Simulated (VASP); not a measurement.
# SrCa3Ti4O12 (P1) in VASP: single point with HSE06

Aim: the single point of SrCa3Ti4O12 with HSE06.

All numbers are computed with VASP 6.6.1; they aren't measurements. Logs are shortened: lines on timing, memory, paths and dates and some standing lists are left out, and cuts for length are marked.

**1. The cell of the first run**

The typed cell holds 40 atoms: a = 7.656 Å, b = 7.656 Å, c = 7.656 Å, α = 90.00°, β = 90.00°, γ = 90.00°.

**2. Single point, HSE06**

Contents of POSCAR:

```
SrCa3Ti4O12
1.0
    7.6561680000      0.0000000000      0.0000000000
    0.0000000000      7.6561680000      0.0000000000
    0.0000000000      0.0000000000      7.6561680000
Sr Ca Ti O
2 6 8 24
Direct
    0.0120950000      0.9996770000      0.0102780000
    0.9866370000      0.5006850000      0.9884980000
    0.0143860000      0.9992850000      0.5167070000
    0.9851700000      0.4995900000      0.4805130000
    0.5128070000      0.9989250000      0.0196450000
    0.5227190000      0.9996370000      0.5122720000
    0.4863610000      0.4999730000      0.9772930000
    0.4756640000      0.4999300000      0.4855430000
    0.2513170000      0.2494470000      0.2511460000
    0.2513490000      0.2494020000      0.7456570000
    0.2508140000      0.7498260000      0.2506860000
    0.2510850000      0.7491050000      0.7457240000
    0.7467490000      0.2495000000      0.2511020000
    0.7472920000      0.2483200000      0.7459690000
    0.7456650000      0.7487910000      0.2513150000
    0.7481010000      0.7479540000      0.7443420000
    0.2893680000      0.2131570000      0.9993630000
    0.2145260000      0.2951450000      0.4988310000
    0.2848580000      0.7880140000      0.9990690000
    0.2184010000      0.7056360000      0.4984880000
    0.7119610000      0.2894460000      0.0020290000
    0.7872110000      0.2077740000      0.5020710000
    0.7151580000      0.7143610000      0.0017040000
    0.7818130000      0.7970240000      0.5017320000
    0.9985400000      0.2803690000      0.2220710000
    0.0028670000      0.2221760000      0.7789140000
    0.9982800000      0.7211820000      0.2262150000
    0.0026280000      0.7815200000      0.7737330000
    0.4987440000      0.2183410000      0.2936480000
    0.5023800000      0.2856340000      0.7081970000
    0.4986610000      0.7847140000      0.2882190000
    0.5019750000      0.7174810000      0.7118700000
    0.2142260000      0.0007580000      0.2845790000
    0.2776970000      0.0013050000      0.7000450000
    0.2906330000      0.5006690000      0.2154570000
    0.2365070000      0.5010280000      0.7897720000
    0.7637770000      0.0017330000      0.2110280000
    0.7103690000      0.0021980000      0.7849560000
    0.7236580000      0.5015080000      0.3007250000
    0.7875990000      0.5020460000      0.7159430000
```

Contents of INCAR.step1:

```
ALGO = Normal
EDIFF = 1E-5
ENCUT = 520
GGA = PE
GGA_COMPAT = F
ISIF = 2
ISMEAR = -1
LASPH = T
LCHARG = F
LREAL = Auto
LWAVE = T
NBANDS = 186
NELM = 120
PREC = Accurate
SIGMA = 0.05
```

Contents of INCAR.step2:

```
ALGO = Normal
EDIFF = 1E-6
ENCUT = 520
GGA = PE
GGA_COMPAT = F
HFSCREEN = 0.2079
ISIF = 2
ISMEAR = -1
ISTART = 1
LASPH = T
LCHARG = F
LHFCALC = T
LREAL = Auto
LWAVE = F
NBANDS = 186
NELM = 120
PREC = Accurate
PRECFOCK = Fast
SIGMA = 0.05
```

Contents of KPOINTS:

```
k-points
0
Gamma
  1 1 1
```

Potentials or basis: VASP PAW PBE potentials, release 64 (Sr_sv, Ca_sv, Ti_sv, O).

Started as:

```bash
$ cat potpaw_PBE.64/Sr_sv/POTCAR potpaw_PBE.64/Ca_sv/POTCAR potpaw_PBE.64/Ti_sv/POTCAR potpaw_PBE.64/O/POTCAR > POTCAR
$ cp INCAR.step1 INCAR
$ mpirun -np 1 vasp_gam > vasp.out
$ cp INCAR.step2 INCAR
$ mpirun -np 1 vasp_gam > vasp.out
```

OUTCAR:

```text
EDIFF = 1E-6
   ENCUT = 520
   GGA = PE
   HFSCREEN = 0.2079
   ISIF = 2
   ISMEAR = -1
   ISTART = 1
   LASPH = T
   LHFCALC = T
   LREAL = Auto
   NELM = 120
   PREC = Accurate
   PRECFOCK = Fast

 ion  position               nearest neighbor table
   1  0.012  1.000  0.010-  37 2.44  26 2.46  28 2.46  33 2.61  19 2.64  17 2.68  25 2.69  27 2.70
                            38 2.88  34 3.13  23 3.15  21 3.19  11 3.22   9 3.23  10 3.33  12 3.34
   2  0.987  0.501  0.988-  36 2.44  25 2.46  27 2.48  40 2.58  23 2.65  21 2.65  26 2.67  28 2.71
                            35 2.90  39 3.13  19 3.17  17 3.20  16 3.23  14 3.25  15 3.33  13 3.33
   3  0.014  0.999  0.517-  33 2.35  24 2.36  22 2.36  34 2.46   1 3.78   1 3.88
   4  0.985  0.500  0.481-  40 2.35  18 2.36  20 2.39  39 2.43   2 3.77   2 3.89
   5  0.513  0.999  0.020-  38 2.35  17 2.38  19 2.38  37 2.42   1 3.82   1 3.83
   6  0.523  1.000  0.512-  34 2.36  29 2.37  31 2.38  24 2.52  38 2.53
   7  0.486  0.500  0.977-  35 2.36  21 2.37  36 2.39  23 2.41   2 3.83   2 3.83
   8  0.476  0.500  0.486-  39 2.37  30 2.37  32 2.41  35 2.51  20 2.52  18 2.54
   9  0.251  0.249  0.251-  29 1.94  33 1.94  18 1.95  25 1.96  35 1.97  17 1.97   1 3.23   2 3.44

  10  0.251  0.249  0.746-  26 1.93  34 1.94  18 1.94  36 1.96  30 1.96  17 1.98   1 3.33   2 3.36

  11  0.251  0.750  0.251-  31 1.94  20 1.94  35 1.95  27 1.95  33 1.96  19 1.97   1 3.22   2 3.43
[... 18 lines left out ...]
  24  0.782  0.797  0.502-  16 1.91  15 1.97   3 2.36   6 2.52
  25  0.999  0.280  0.222-  13 1.95   9 1.96   2 2.46   1 2.69
  26  0.003  0.222  0.779-  10 1.93  14 1.98   1 2.46   2 2.67
  27  0.998  0.721  0.226-  11 1.95  15 1.96   2 2.48   1 2.70
  28  0.003  0.782  0.774-  12 1.93  16 1.98   1 2.46   2 2.71
  29  0.499  0.218  0.294-   9 1.94  13 1.94   6 2.37
  30  0.502  0.286  0.708-  14 1.92  10 1.96   8 2.37
  31  0.499  0.785  0.288-  15 1.93  11 1.94   6 2.38
  32  0.502  0.717  0.712-  16 1.91  12 1.95   8 2.41
  33  0.214  0.001  0.285-   9 1.94  11 1.96   3 2.35   1 2.61
  34  0.278  0.001  0.700-  10 1.94  12 1.97   6 2.36   3 2.46   1 3.13
  35  0.291  0.501  0.215-  11 1.95   9 1.97   7 2.36   8 2.51   2 2.90
  36  0.237  0.501  0.790-  12 1.93  10 1.96   7 2.39   2 2.44
  37  0.764  0.002  0.211-  13 1.93  15 1.97   5 2.42   1 2.44
  38  0.710  0.002  0.785-  14 1.93  16 1.99   5 2.35   6 2.53   1 2.88
  39  0.724  0.502  0.301-  15 1.94  13 1.97   8 2.37   4 2.43   2 3.13
  40  0.788  0.502  0.716-  16 1.92  14 1.98   4 2.35   2 2.58

  LATTYP: Found a simple cubic cell.
 ALAT       =     7.6561680000

  Lattice vectors:

 A1 = (   7.6561680000,   0.0000000000,   0.0000000000)
 A2 = (   0.0000000000,   7.6561680000,   0.0000000000)
 A3 = (   0.0000000000,   0.0000000000,   7.6561680000)

Analysis of symmetry for initial positions (statically):
=====================================================================
 Subroutine PRICEL returns:
 Original cell was already a primitive cell.

 Routine SETGRP: Setting up the symmetry group for a
 simple cubic supercell.

 Subroutine GETGRP returns: Found  1 space group operations
 (whereof  1 operations were pure point group operations)
 out of a pool of 48 trial point group operations.

The static configuration has the point symmetry C_1 .

Analysis of symmetry for dynamics (positions and initial velocities):
=====================================================================
 Subroutine PRICEL returns:
 Original cell was already a primitive cell.

 Routine SETGRP: Setting up the symmetry group for a
 simple cubic supercell.

 Subroutine GETGRP returns: Found  1 space group operations
 (whereof  1 operations were pure point group operations)
 out of a pool of 48 trial point group operations.

The dynamic configuration has the point symmetry C_1 .

 Subroutine INISYM returns: Found  1 space group operations
 (whereof  1 operations are pure point group operations),
 and found     1 'primitive' translations

----------------------------------------------------------------------------------------

                                     Primitive cell

  volume of cell :     448.7809

  direct lattice vectors                    reciprocal lattice vectors
     7.656168000  0.000000000  0.000000000     0.130613644  0.000000000  0.000000000
     0.000000000  7.656168000  0.000000000     0.000000000  0.130613644  0.000000000
     0.000000000  0.000000000  7.656168000     0.000000000  0.000000000  0.130613644

  length of vectors
     7.656168000  7.656168000  7.656168000     0.130613644  0.130613644  0.130613644

  position of ions in fractional coordinates (direct lattice)
     0.012095000  0.999677000  0.010278000
     0.986637000  0.500685000  0.988498000
     0.014386000  0.999285000  0.516707000
     0.985170000  0.499590000  0.480513000
     0.512807000  0.998925000  0.019645000
     0.522719000  0.999637000  0.512272000
[... 32 lines left out ...]
     0.723658000  0.501508000  0.300725000
     0.787599000  0.502046000  0.715943000

  ion indices of the primitive-cell ions
   primitive index   ion index
                 1           1
                 2           2
                 3           3
                 4           4
                 5           5
                 6           6
[... 32 lines left out ...]
                39          39
                40          40

----------------------------------------------------------------------------------------

 KPOINTS: k-points

Automatic generation of k-mesh.
 Grid dimensions read from file:
 generate k-points for:    1    1    1

 Generating k-lattice:

  Cartesian coordinates                     Fractional coordinates (reciprocal lattice)
     0.130613644  0.000000000  0.000000000     1.000000000  0.000000000  0.000000000
     0.000000000  0.130613644  0.000000000     0.000000000  1.000000000  0.000000000
     0.000000000  0.000000000  0.130613644     0.000000000  0.000000000  1.000000000

  Length of vectors
     0.130613644  0.130613644  0.130613644

  Shift w.r.t. Gamma in fractional coordinates (k-lattice)
     0.000000000  0.000000000  0.000000000

 Subroutine IBZKPT returns following result:
 ===========================================

 Found      1 irreducible k-points:

 Following reciprocal coordinates:
            Coordinates               Weight
  0.000000  0.000000  0.000000      1.000000
   k-points           NKPTS =      1   k-points in BZ     NKDIM =      1   number of bands    NBANDS=    186
   number of dos      NEDOS =    301   number of ions     NIONS =     40
   total plane-waves  NPLWV = 216000
   dimension x,y,z NGX =    60 NGY =   60 NGZ =   60
   dimension x,y,z NGXF=   120 NGYF=  120 NGZF=  120
   ions per type =               2   6   8  24
   NGX,Y,Z   is equivalent  to a cutoff of  13.03, 13.03, 13.03 a.u.
   NGXF,Y,Z  is equivalent  to a cutoff of  26.06, 26.06, 26.06 a.u.
 SYSTEM =  unknown system
   PREC   = accura    normal or accurate (medium, high low for compatibility)
   ISTART =      1    job   : 0-new  1-cont  2-samecut
   ICHARG =      0    charge: 1-file 2-atom 10-const
   ISPIN  =      1    spin polarized calculation?
   LNONCOLLINEAR =      F non collinear calculations
   LSORBIT =      F    spin-orbit coupling
   LASPH  =      T    aspherical Exc in radial PAW
   ENCUT  =  520.0 eV  38.22 Ry    6.18 a.u.  14.24 14.24 14.24*2*pi/ulx,y,z
   NELM   =    120;   NELMIN=  2; NELMDL=  0     # of ELM steps
   EDIFF  = 0.1E-05   stopping-criterion for ELM
   LREAL  =      T    real-space projection
   EDIFFG = 0.1E-04   stopping-criterion for IOM
   NSW    =      0    number of steps for IOM
   IBRION =     -1    ionic relax: 0-MD 1-quasi-New 2-CG
   NFREE  =      0    steps in history (QN), initial steepest desc. (CG)
   ISIF   =      2    stress and relaxation
   ISYM   =      3    0-nonsym 1-usesym 2-fastsym
   POTIM  = 0.5000    time-step for ionic-motion
   TEBEG  =    0.0;   TEEND  =   0.0 temperature during run
   PSTRESS=    0.0 pullay stress
   NELECT =     320.0000    total number of electrons
   NUPDOWN=      -1.0000    fix difference up-down
   EMIN   =  10.00;   EMAX   =-10.00  energy-range for DOS
   EFERMI =   0.00;   METHOD = LEGACY
   ISMEAR =    -1;   SIGMA  =   0.05  broadening in eV -4-tet -1-fermi 0-gaus
   EFERMI_NEDOS =   21; number of points for ismear=-14 and -15
   IALGO  =     38    algorithm
   IMIX   =      1    mixing-type and parameters
     AMIX     =   0.40;   BMIX     =  1.00
     AMIX_MAG =   1.60;   BMIX_MAG =  1.00
  volume/ion in A,a.u.               =      11.22        75.71
  Fermi-wavevector in a.u.,A,eV,Ry     =   1.462559  2.763836 29.103931  2.139079
  Thomas-Fermi vector in A             =   2.578758
   LORBIT       =      0    0 simple, 1 ext, 2 COOP (PROOUT), +10 PAW based schemes
   GGA     = PE    functional components
   LHFCALC =     T    Hartree Fock is set to
   PRECFOCK=fast      Normal, Fast or Accurate (Low or Medium for compatibility)
   ENCUT4O =  -1.0   cutoff for four orbital integrals eV
   NKREDX  =     1    reduce k-point grid by
   NKREDY  =     1    reduce k-point grid by
   NKREDZ  =     1    reduce k-point grid by
   AEXX    =    0.2500 exact exchange contribution
   HFSCREEN=    0.2079 screening length (either q_TF or 0.3 A-1)
   HFSCREENC=   0.2079 screening length for correlation (either q_TF or 0.3 A-1)
   ENCUTFOCK=  -1.0 apply spherical cutoff to Coloumb kernel
   IVDW    =     0    specifies the selected vdW correction
   LEPSILON=     F    determine dielectric tensor
   LRPA    =     F    only Hartree local field effects (RPA)
 non-spin polarized calculation
  energy-cutoff  :      520.00
  volume of cell :      448.78
 maximum number of plane-waves:      6027
 NGX is ok and might be reduce to    60
  NGX = 30; NGY = 30; NGZ = 30

 number of electron     320.0000032 magnetization

 Free energy of the ion-electron system (eV)
  ---------------------------------------------------
  ext. energy  EPLUGINS =         0.00000000
  ---------------------------------------------------
  free energy    TOTEN  =      -386.72456071 eV

  energy without entropy =     -386.72456071  energy(sigma->0) =     -386.72456071

 E-fermi :   4.4871     XC(G=0):  -9.3358

 val. band max:        3.1171184022   @ k =   0.0000   0.0000   0.0000
 cond. band min:       6.6891064689   @ k =   0.0000   0.0000   0.0000
 fundamental gap:      3.5719880666
 Fermi energy:         4.4871414458

 k-point     1 :       0.0000    0.0000    0.0000
  band No.  band energies     occupation
      1     -57.7443      2.00000
      2     -57.7389      2.00000
      3     -57.7339      2.00000
      4     -57.7303      2.00000
      5     -57.7302      2.00000
      6     -57.7248      2.00000
[... 164 lines left out ...]
    171       8.2692      0.00000
    172       8.3588      0.00000
 [bands above 172 left out]

------------------------ aborting loop because EDIFF is reached ----------------------------------------

  FORCE on cell =-STRESS in cart. coord.  units (eV):
  Direction    XX          YY          ZZ          XY          YZ          ZX
  --------------------------------------------------------------------------------------
  -------------------------------------------------------------------------------------
  Total        7.8776538      5.1249163      6.9645340     -0.1202078     -0.0173802      2.3293765
  in kB       28.1237424     18.2962883     24.8638446     -0.4291498     -0.0620483      8.3160272
  external PRESSURE =      23.7612918 kB  Pullay stress =       0.0000000 kB

 VOLUME and BASIS-vectors are now :
 -----------------------------------------------------------------------------
  energy-cutoff  :      520.00
  volume of cell :      448.78
      direct lattice vectors                 reciprocal lattice vectors
     7.656168000  0.000000000  0.000000000     0.130613644  0.000000000  0.000000000
     0.000000000  7.656168000  0.000000000     0.000000000  0.130613644  0.000000000
     0.000000000  0.000000000  7.656168000     0.000000000  0.000000000  0.130613644

 POSITION                                       TOTAL-FORCE (eV/Angst)
 -----------------------------------------------------------------------------------
      0.09260      7.65370      0.07869        -0.002545      0.003562     -0.014500
      7.55386      3.83333      7.56811         0.006048     -0.013002      0.014196
      0.11014      7.65069      3.95600        -0.054313      0.017048     -0.007839
      7.54263      3.82494      3.67889         0.058288     -0.017443      0.001037
      3.92614      7.64794      0.15041        -0.016826     -0.001879     -0.007001
      4.00202      7.65339      3.92204        -0.018966      0.006655     -0.050492
[... 32 lines left out ...]
      5.54045      3.83963      2.30240        -0.134397      0.195613      0.216288
      6.02999      3.84375      5.48138         0.126192      0.257123      0.147015
 -----------------------------------------------------------------------------------
    total drift:                               -0.017403      0.004412     -0.013587

  FREE ENERGIE OF THE ION-ELECTRON SYSTEM (eV)
  ---------------------------------------------------
  free  energy   TOTEN  =      -386.7245607072 eV

  energy  without entropy=     -386.7245607072  energy(sigma->0) =     -386.72456071
```

Run time: 13 min. Hardware: 1 thread of AMD EPYC 7R13 (Zen 3), shared host; peak memory 0.65 GiB.

Results:

| Item | Value |
| --- | --- |
| Free energy | -386.7246 eV |
| Pressure | 2.4 GPa |
| Largest force | 0.880 eV/Å |
| Band gap on the k mesh | 3.57 eV |

Forces on the atoms (eV/Å):
```
Sr  -0.003  0.004 -0.015
Sr   0.006 -0.013  0.014
Ca  -0.054  0.017 -0.008
Ca   0.058 -0.017  0.001
Ca  -0.017 -0.002 -0.007
Ca  -0.019  0.007 -0.050
Ca   0.004  0.002  0.010
Ca   0.012 -0.011  0.039
Ti   0.039 -0.297 -0.169
Ti  -0.378 -0.540 -0.076
Ti   0.055 -0.146 -0.216
Ti  -0.438 -0.070  0.010
Ti  -0.122 -0.116 -0.656
Ti  -0.463 -0.475 -0.472
Ti  -0.150 -0.694 -0.521
Ti  -0.297 -0.541 -0.606
O    0.053  0.116  0.038
O   -0.034  0.237  0.084
O    0.100 -0.010  0.047
O   -0.084 -0.161  0.083
O    0.065  0.063  0.274
O    0.160 -0.064  0.247
O    0.008  0.200  0.277
O    0.176  0.331  0.249
O    0.020  0.064  0.232
O    0.196  0.142 -0.037
O    0.031  0.086  0.160
O    0.205  0.126  0.030
O   -0.024 -0.030  0.257
O    0.235  0.236 -0.058
O   -0.019  0.196  0.313
O    0.232  0.007 -0.129
O   -0.041  0.093  0.024
O    0.267  0.121 -0.054
O    0.104  0.106 -0.149
O    0.138  0.155  0.086
O   -0.013  0.189  0.071
O    0.000  0.239  0.313
O   -0.134  0.196  0.216
O    0.126  0.257  0.147
```

Stress tensor (GPa, compression positive):
```
 2.81 -0.04  0.83
-0.04  1.83 -0.01
 0.83 -0.01  2.49
```

Caveat: the k points lie up to 0.82 Å⁻¹ apart; the PAW data sets were made with another functional, which shifts forces and pressure a little.
